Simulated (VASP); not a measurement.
These are PBEsol GGA, VASP's PBE PAW potentials (set 64) (plane waves; VASP) values and carry that method's errors.

VASP input:

**POSCAR**
```
HgS
1
    0.0000000000     2.8839625005     2.8839625005
    2.8839625005     0.0000000000     2.8839625005
    2.8839625005     2.8839625005     0.0000000000
Hg S
1 1
Direct
  0.0000000000   0.0000000000   0.0000000000
  0.2500000000   0.2500000000   0.2500000000
```

KPOINTS:
```
Automatic mesh
0
Gamma
11 11 11
0 0 0
```

### INCAR
```
SYSTEM = HgS
PREC = Accurate
ENCUT = 520
EDIFF = 1E-7
NELM = 100
ALGO = Normal
LREAL = .FALSE.
LASPH = .TRUE.
ISMEAR = 1
SIGMA = 0.1
GGA = PS
LMAXMIX = 6
LWAVE = .FALSE.
LCHARG = .FALSE.
ISIF = 2
```

POTCAR, in this order: Hg S (PBE.64 set). Program: vasp_std.

Unless said otherwise, spin-orbit coupling is left out, though it shifts the bands of the heavy elements here.

**Question.** Estimate the energy per atom (σ→0), pressure, band gap (on the k-mesh).

**Answer.** 
| Property | Value |
|---|---|
| energy per atom (σ→0) | -2.619 eV/atom |
| band gap (on the k-mesh) | none (metal, semimetal or under 0.01 eV) |
| pressure | 4.32 GPa |

**OSZICAR**
```
...
DAV:   8    -0.523862410577E+01    0.36243E-02   -0.24293E-02  1616   0.235E+00    0.273E-01
DAV:   9    -0.523825429893E+01    0.36981E-03   -0.24083E-03  1716   0.860E-01    0.742E-02
DAV:  10    -0.523827213269E+01   -0.17834E-04   -0.17823E-04  1571   0.136E-01    0.568E-02
DAV:  11    -0.523827498232E+01   -0.28496E-05   -0.10449E-05  1731   0.367E-02    0.330E-02
DAV:  12    -0.523827866802E+01   -0.36857E-05   -0.77374E-06  1486   0.353E-02    0.761E-03
DAV:  13    -0.523827885726E+01   -0.18924E-06   -0.87365E-07  1741   0.745E-03    0.552E-03
DAV:  14    -0.523827884613E+01    0.11134E-07   -0.94512E-08   993   0.325E-03
   1 F= -.52382788E+01 E0= -.52383278E+01  d E =0.146987E-03
```

The compound is HgS in the zinc blende structure, metacinnabar; cinnabar is the stable form. This cell is one point of a volume scan, at 0.94 of the reference volume.
